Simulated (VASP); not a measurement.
# YCo2B2 (P4/nmm) in VASP: single point with PBE

Aim: the single point of YCo2B2 with PBE.

Everything below comes from runs of VASP 6.6.1. Logs are shortened: lines on timing, memory, paths and dates and some standing lists are left out, and cuts for length are marked.

## (1) The cell of the first run

Symmetry: P4/nmm, No. 129, tetragonal system. Conventional cell: a = 3.600 Å, b = 3.600 Å, c = 8.594 Å, α = 90.00°, β = 90.00°, γ = 90.00°. Within 2.9 Å of Co (site symmetry -4m2) lie 4 B at 2.13 Å and 4 Co at 2.55 Å and 4 Y at 2.82 Å. Within 2.8 Å of Co (site symmetry 4mm) lie 5 B at 2.07 to 2.10 Å and 4 Y at 2.75 Å. Y (site symmetry 4mm) has 9 B at 2.74 to 3.31 Å and 9 Co at 2.75 to 3.21 Å and 4 Y at 3.60 Å within 3.7 Å. Within 2.8 Å of B (site symmetry -4m2) lie 4 Co at 2.10 Å and 4 B at 2.55 Å and 4 Y at 2.79 Å. Within 2.8 Å of B (site symmetry 4mm) lie 5 Co at 2.07 to 2.13 Å and 4 Y at 2.74 Å.

## (2) Single point, PBE

The input, INCAR:

```
PREC     = Accurate       # precision mode
ENCUT    = 600            # plane-wave cutoff, eV
EDIFF    = 1E-6           # SCF threshold, eV
ISMEAR   = -1             # smearing method
SIGMA    = 0.0127         # smearing width, eV
LREAL    = False          # projectors in reciprocal space
LASPH    = True           # aspherical terms in the spheres
NELM     = 120            # most SCF steps
ALGO     = Normal         # electronic algorithm
ISIF     = 2              # what is computed and relaxed
LWAVE    = False          # write WAVECAR
LCHARG   = False          # write CHGCAR
GGA      = PE             # functional
NBANDS   = 46             # bands
GGA_COMPAT= False
```

The input, KPOINTS:

```
Automatic mesh
0
Gamma
  7 7 3
```

The input, POSCAR:

```
YCo2B2
1.0
    3.6001750000      0.0000000000      0.0000000000
    0.0000000000      3.6001750000      0.0000000000
    0.0000000000      0.0000000000      8.5937380000
Co Y B
4 2 4
Direct
    0.7500000000      0.2500000000      0.0000000000
    0.2500000000      0.7500000000      0.0000000000
    0.2500000000      0.2500000000      0.6260000000
    0.7500000000      0.7500000000      0.3740000000
    0.2500000000      0.2500000000      0.2520000000
    0.7500000000      0.7500000000      0.7480000000
    0.7500000000      0.2500000000      0.5000000000
    0.2500000000      0.7500000000      0.5000000000
    0.2500000000      0.2500000000      0.8670000000
    0.7500000000      0.7500000000      0.1330000000
```

Potentials or basis: VASP PAW PBE potentials, release 64 (Co, Y_sv, B).

Started as:

```console
$ cat potpaw_PBE.64/Co/POTCAR potpaw_PBE.64/Y_sv/POTCAR potpaw_PBE.64/B/POTCAR > POTCAR
$ mpirun -np 1 vasp_std > vasp.out
```

OUTCAR:

```text
PREC = Accurate
   ENCUT = 600
   EDIFF = 1E-6
   ISMEAR = -1
   LREAL = False
   LASPH = True
   NELM = 120
   ISIF = 2
   GGA = PE

 ion  position               nearest neighbor table
   1  0.750  0.250  0.000-   9 2.13  10 2.13  10 2.13   9 2.13   2 2.55   2 2.55   2 2.55   2 2.55
                             5 2.82   5 2.82   6 2.82   6 2.82
   2  0.250  0.750  0.000-   9 2.13  10 2.13   9 2.13  10 2.13   1 2.55   1 2.55   1 2.55   1 2.55
                             5 2.82   6 2.82   5 2.82   6 2.82
   3  0.250  0.250  0.626-   9 2.07   8 2.10   7 2.10   8 2.10   7 2.10   6 2.75   6 2.75   6 2.75
                             6 2.75   5 3.21
   4  0.750  0.750  0.374-  10 2.07   8 2.10   7 2.10   7 2.10   8 2.10   5 2.75   5 2.75   5 2.75
                             5 2.75   6 3.21
   5  0.250  0.250  0.252-  10 2.74  10 2.74  10 2.74  10 2.74   4 2.75   4 2.75   4 2.75   4 2.75
                             7 2.79   8 2.79   7 2.79   8 2.79   2 2.82   2 2.82   1 2.82   1 2.82
   6  0.750  0.750  0.748-   9 2.74   9 2.74   9 2.74   9 2.74   3 2.75   3 2.75   3 2.75   3 2.75
                             8 2.79   7 2.79   7 2.79   8 2.79   2 2.82   1 2.82   2 2.82   1 2.82
   7  0.750  0.250  0.500-   3 2.10   4 2.10   4 2.10   3 2.10   5 2.79   6 2.79   6 2.79   5 2.79

   8  0.250  0.750  0.500-   3 2.10   4 2.10   3 2.10   4 2.10   5 2.79   5 2.79   6 2.79   6 2.79

   9  0.250  0.250  0.867-   3 2.07   2 2.13   1 2.13   2 2.13   1 2.13   6 2.74   6 2.74   6 2.74
                             6 2.74
  10  0.750  0.750  0.133-   4 2.07   2 2.13   1 2.13   1 2.13   2 2.13   5 2.74   5 2.74   5 2.74
                             5 2.74

  LATTYP: Found a simple tetragonal cell.
 ALAT       =     3.6001750000
 C/A-ratio  =     2.3870334081

  Lattice vectors:

 A1 = (   3.6001750000,   0.0000000000,   0.0000000000)
 A2 = (   0.0000000000,   3.6001750000,   0.0000000000)
 A3 = (   0.0000000000,   0.0000000000,   8.5937380000)

Analysis of symmetry for initial positions (statically):
=====================================================================
 Subroutine PRICEL returns:
 Original cell was already a primitive cell.

 Routine SETGRP: Setting up the symmetry group for a
 simple tetragonal supercell.

 Subroutine GETGRP returns: Found 16 space group operations
 (whereof  4 operations were pure point group operations)
 out of a pool of 16 trial point group operations.

The static configuration has the point symmetry C_2h.
 The point group associated with its full space group is D_4h.

Analysis of symmetry for dynamics (positions and initial velocities):
=====================================================================
 Subroutine PRICEL returns:
 Original cell was already a primitive cell.

 Routine SETGRP: Setting up the symmetry group for a
 simple tetragonal supercell.

 Subroutine GETGRP returns: Found 16 space group operations
 (whereof  4 operations were pure point group operations)
 out of a pool of 16 trial point group operations.

The dynamic configuration has the point symmetry C_2h.
 The point group associated with its full space group is D_4h.

 Subroutine INISYM returns: Found 16 space group operations
 (whereof  4 operations are pure point group operations),
 and found     1 'primitive' translations

----------------------------------------------------------------------------------------

                                     Primitive cell

  volume of cell :     111.3857

  direct lattice vectors                    reciprocal lattice vectors
     3.600175000  0.000000000  0.000000000     0.277764275  0.000000000  0.000000000
     0.000000000  3.600175000  0.000000000     0.000000000  0.277764275  0.000000000
     0.000000000  0.000000000  8.593738000     0.000000000  0.000000000  0.116363799

  length of vectors
     3.600175000  3.600175000  8.593738000     0.277764275  0.277764275  0.116363799

  position of ions in fractional coordinates (direct lattice)
     0.750000000  0.250000000  0.000000000
     0.250000000  0.750000000  0.000000000
     0.250000000  0.250000000  0.626000000
     0.750000000  0.750000000  0.374000000
     0.250000000  0.250000000  0.252000000
     0.750000000  0.750000000  0.748000000
     0.750000000  0.250000000  0.500000000
     0.250000000  0.750000000  0.500000000
     0.250000000  0.250000000  0.867000000
     0.750000000  0.750000000  0.133000000

  ion indices of the primitive-cell ions
   primitive index   ion index
                 1           1
                 2           2
                 3           3
                 4           4
                 5           5
                 6           6
                 7           7
                 8           8
                 9           9
                10          10

----------------------------------------------------------------------------------------

 KPOINTS: Automatic mesh

Automatic generation of k-mesh.
 Grid dimensions read from file:
 generate k-points for:    7    7    3

 Generating k-lattice:

  Cartesian coordinates                     Fractional coordinates (reciprocal lattice)
     0.039680611  0.000000000  0.000000000     0.142857143  0.000000000  0.000000000
     0.000000000  0.039680611  0.000000000     0.000000000  0.142857143  0.000000000
     0.000000000  0.000000000  0.038787933     0.000000000  0.000000000  0.333333333

  Length of vectors
     0.039680611  0.039680611  0.038787933

  Shift w.r.t. Gamma in fractional coordinates (k-lattice)
     0.000000000  0.000000000  0.000000000

 Subroutine IBZKPT returns following result:
 ===========================================

 Found     20 irreducible k-points:

 Following reciprocal coordinates:
            Coordinates               Weight
  0.000000  0.000000  0.000000      1.000000
  0.142857  0.000000  0.000000      4.000000
  0.285714  0.000000  0.000000      4.000000
  0.428571  0.000000  0.000000      4.000000
  0.142857  0.142857  0.000000      4.000000
  0.285714  0.142857  0.000000      8.000000
[... 12 lines left out ...]
  0.428571  0.285714  0.333333     16.000000
  0.428571  0.428571  0.333333      8.000000
   k-points           NKPTS =     20   k-points in BZ     NKDIM =     20   number of bands    NBANDS=     46
   number of dos      NEDOS =    301   number of ions     NIONS =     10
   total plane-waves  NPLWV =  63000
   dimension x,y,z NGX =    30 NGY =   30 NGZ =   70
   dimension x,y,z NGXF=    60 NGYF=   60 NGZF=  140
   ions per type =               4   2   4
   NGX,Y,Z   is equivalent  to a cutoff of  13.85, 13.85, 13.54 a.u.
   NGXF,Y,Z  is equivalent  to a cutoff of  27.71, 27.71, 27.08 a.u.
 SYSTEM =  unknown system
   PREC   = accura    normal or accurate (medium, high low for compatibility)
   ISTART =      0    job   : 0-new  1-cont  2-samecut
   ICHARG =      2    charge: 1-file 2-atom 10-const
   ISPIN  =      1    spin polarized calculation?
   LNONCOLLINEAR =      F non collinear calculations
   LSORBIT =      F    spin-orbit coupling
   LASPH  =      T    aspherical Exc in radial PAW
   ENCUT  =  600.0 eV  44.10 Ry    6.64 a.u.   7.19  7.19 17.16*2*pi/ulx,y,z
   NELM   =    120;   NELMIN=  2; NELMDL= -5     # of ELM steps
   EDIFF  = 0.1E-05   stopping-criterion for ELM
   LREAL  =      F    real-space projection
   EDIFFG = 0.1E-04   stopping-criterion for IOM
   NSW    =      0    number of steps for IOM
   IBRION =     -1    ionic relax: 0-MD 1-quasi-New 2-CG
   NFREE  =      0    steps in history (QN), initial steepest desc. (CG)
   ISIF   =      2    stress and relaxation
   ISYM   =      2    0-nonsym 1-usesym 2-fastsym
   POTIM  = 0.5000    time-step for ionic-motion
   TEBEG  =    0.0;   TEEND  =   0.0 temperature during run
   PSTRESS=    0.0 pullay stress
   NELECT =      70.0000    total number of electrons
   NUPDOWN=      -1.0000    fix difference up-down
   EMIN   =  10.00;   EMAX   =-10.00  energy-range for DOS
   EFERMI =   0.00;   METHOD = LEGACY
   ISMEAR =    -1;   SIGMA  =   0.01  broadening in eV -4-tet -1-fermi 0-gaus
   EFERMI_NEDOS =   21; number of points for ismear=-14 and -15
   IALGO  =     38    algorithm
   IMIX   =      4    mixing-type and parameters
     AMIX     =   0.40;   BMIX     =  1.00
     AMIX_MAG =   1.60;   BMIX_MAG =  1.00
  volume/ion in A,a.u.               =      11.14        75.17
  Fermi-wavevector in a.u.,A,eV,Ry     =   1.402268  2.649903 26.753897  1.966356
  Thomas-Fermi vector in A             =   2.525047
   LORBIT       =      0    0 simple, 1 ext, 2 COOP (PROOUT), +10 PAW based schemes
   GGA     = PE    functional components
   LHFCALC =     F    Hartree Fock is set to
   AEXX    =    0.0000 exact exchange contribution
   IVDW    =     0    specifies the selected vdW correction
   LEPSILON=     F    determine dielectric tensor
   LRPA    =     F    only Hartree local field effects (RPA)
 non-spin polarized calculation
  energy-cutoff  :      600.00
  volume of cell :      111.39
 maximum number of plane-waves:      3739
 NGX is ok and might be reduce to    30
   NGX = 15   NGY = 15   NGZ = 35

 number of electron      70.0000012 magnetization

 Free energy of the ion-electron system (eV)
  ---------------------------------------------------
  ext. energy  EPLUGINS =         0.00000000
  ---------------------------------------------------
  free energy    TOTEN  =       -71.13590801 eV

  energy without entropy =      -71.12810242  energy(sigma->0) =      -71.13200521

 E-fermi :   7.6263     XC(G=0): -12.4197

 val. band max:        7.6246635445   @ k =   0.0000   0.0000   0.0000
 cond. band min:       7.6295388737   @ k =   0.4286   0.2857   0.3333
 fundamental gap:      0.0048753292
 Fermi energy:         7.6263320715

 k-point     1 :       0.0000    0.0000    0.0000
  band No.  band energies     occupation
      1     -33.7744      2.00000
      2     -33.7722      2.00000
      3     -14.0481      2.00000
      4     -13.9692      2.00000
      5     -13.7809      2.00000
      6     -13.7809      2.00000
[... 38 lines left out ...]
     45      11.8000      0.00000
     46      12.8841      0.00000

 k-point     2 :       0.1429    0.0000    0.0000
  band No.  band energies     occupation
      1     -33.7695      2.00000
      2     -33.7675      2.00000
      3     -14.0319      2.00000
      4     -13.9610      2.00000
      5     -13.8589      2.00000
      6     -13.8584      2.00000
[... 38 lines left out ...]
     45      11.5361      0.00000
     46      12.5191      0.00000

 k-point     3 :       0.2857    0.0000    0.0000
  band No.  band energies     occupation
      1     -33.7583      2.00000
      2     -33.7570      2.00000
      3     -14.0313      2.00000
      4     -14.0294      2.00000
      5     -13.9920      2.00000
      6     -13.9443      2.00000
[... 38 lines left out ...]
     45      12.0253      0.00000
     46      12.0342      0.00000

 k-point     4 :       0.4286    0.0000    0.0000
  band No.  band energies     occupation
      1     -33.7492      2.00000
      2     -33.7487      2.00000
      3     -14.1624      2.00000
      4     -14.1616      2.00000
      5     -13.9548      2.00000
      6     -13.9377      2.00000
[... 724 lines left out ...]
     45      12.7821      0.00000
     46      12.8798      0.00000

 k-point    19 :       0.4286    0.2857    0.3333
  band No.  band energies     occupation
      1     -33.7347      2.00000
      2     -33.7346      2.00000
      3     -14.1181      2.00000
      4     -14.1171      2.00000
      5     -13.9724      2.00000
      6     -13.9714      2.00000
[... 38 lines left out ...]
     45      13.0317      0.00000
     46      13.3265      0.00000

 k-point    20 :       0.4286    0.4286    0.3333
  band No.  band energies     occupation
      1     -33.7267      2.00000
      2     -33.7266      2.00000
      3     -14.0987      2.00000
      4     -14.0941      2.00000
      5     -14.0890      2.00000
      6     -14.0848      2.00000
[... 38 lines left out ...]
     45      13.4298      0.00000
     46      13.5766      0.00000

------------------------ aborting loop because EDIFF is reached ----------------------------------------

  FORCE on cell =-STRESS in cart. coord.  units (eV):
  Direction    XX          YY          ZZ          XY          YZ          ZX
  --------------------------------------------------------------------------------------
  -------------------------------------------------------------------------------------
  Total        2.8990366      2.8990366      1.6249909     -0.0000000     -0.0000000      0.0000000
  in kB       41.6998944     41.6998944     23.3739545     -0.0000000     -0.0000000      0.0000000
  external PRESSURE =      35.5912478 kB  Pullay stress =       0.0000000 kB

 VOLUME and BASIS-vectors are now :
 -----------------------------------------------------------------------------
  energy-cutoff  :      600.00
  volume of cell :      111.39
      direct lattice vectors                 reciprocal lattice vectors
     3.600175000  0.000000000  0.000000000     0.277764275  0.000000000  0.000000000
     0.000000000  3.600175000  0.000000000     0.000000000  0.277764275  0.000000000
     0.000000000  0.000000000  8.593738000     0.000000000  0.000000000  0.116363799

 POSITION                                       TOTAL-FORCE (eV/Angst)
 -----------------------------------------------------------------------------------
      2.70013      0.90004      0.00000        -0.000000      0.000000      0.000000
      0.90004      2.70013      0.00000         0.000000     -0.000000      0.000000
      0.90004      0.90004      5.37968         0.000000     -0.000000     -1.688959
      2.70013      2.70013      3.21406        -0.000000     -0.000000      1.688959
      0.90004      0.90004      2.16562        -0.000000     -0.000000      0.260439
      2.70013      2.70013      6.42812         0.000000     -0.000000     -0.260439
      2.70013      0.90004      4.29687        -0.000000     -0.000000      0.000000
      0.90004      2.70013      4.29687        -0.000000     -0.000000      0.000000
      0.90004      0.90004      7.45077        -0.000000     -0.000000      1.442898
      2.70013      2.70013      1.14297        -0.000000      0.000000     -1.442898
 -----------------------------------------------------------------------------------
    total drift:                                0.000000      0.000000     -0.000000

  FREE ENERGIE OF THE ION-ELECTRON SYSTEM (eV)
  ---------------------------------------------------
  free  energy   TOTEN  =       -71.1359080103 eV

  energy  without entropy=      -71.1281024170  energy(sigma->0) =      -71.13200521
```

It took 4.9 min on 1 thread of Intel Xeon 8481C, shared host; peak memory 0.32 GiB.

Results:

```yaml
Free_energy: -71.1359 eV
Pressure: 3.6 GPa
Largest_force: 1.689 eV/Å
Band_gap_on_the_k_mesh: zero (bands 35 and 36 overlap by 1.10 eV)
```

Forces on the atoms (eV/Å):
```
Co   0.000  0.000  0.000
Co   0.000  0.000  0.000
Co   0.000  0.000 -1.689
Co   0.000  0.000  1.689
Y    0.000  0.000  0.260
Y    0.000  0.000 -0.260
B    0.000  0.000  0.000
B    0.000  0.000  0.000
B    0.000  0.000  1.443
B    0.000  0.000 -1.443
```

Levels at points of the mesh, in eV from the Fermi level:
```
           k point  band 32  band 33  band 34  band 35  band 36  band 37
(0.00, 0.00, 0.00)    -0.17     0.00     0.00     0.45     0.45     0.50
```

Caveat: the cell stands under pressure; the run has no spin polarisation; forces of over 1 eV/Å act on the atoms, so gaps and moduli don't describe the material at rest.
